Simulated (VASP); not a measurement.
Consider the following.

```yaml
crystal:
  lattice:
    - [7.37221, 0.00000, 0.00000]
    - [4.91480, 5.49492, 0.00000]
    - [0.00000, 0.00000, 25.61824]
  atoms:
    - { symbol: Sr, position: [0.44767, 0.44767, 0.31657] }
    - { symbol: Sr, position: [0.74955, 0.74955, 0.37046] }
    - { symbol: Sr, position: [0.05006, 0.05006, 0.42024] }
    - { symbol: Sr, position: [0.35156, 0.35156, 0.47257] }
    - { symbol: Sr, position: [0.64844, 0.64844, 0.52743] }
    - { symbol: Sr, position: [0.94994, 0.94994, 0.57976] }
    - { symbol: Sr, position: [0.25045, 0.25045, 0.62954] }
    - { symbol: Sr, position: [0.55233, 0.55233, 0.68343] }
```

Calculation: PBE GGA, VASP's PBE PAW potentials (set 64) (plane waves; VASP 6.6.1). Settings: PREC = Normal, 400 eV cut-off, 5×5×1 Γ-centred mesh, first-order Methfessel-Paxton smearing of 0.10 eV, potentials Sr_sv.

Problem. What does the run give for the energy per atom (σ→0), band gap (on the k-mesh) with the smallest direct gap where there is one?

Solution. 
The band gap (on the k-mesh) is none (metal, semimetal or under 0.01 eV) and the energy per atom (σ→0) is -1.373 eV/atom.

Total energies compare only between runs with the same potentials, cut-off and functional.

The cell is a thin slab with vacuum, built from Sr (fcc): (210) face.
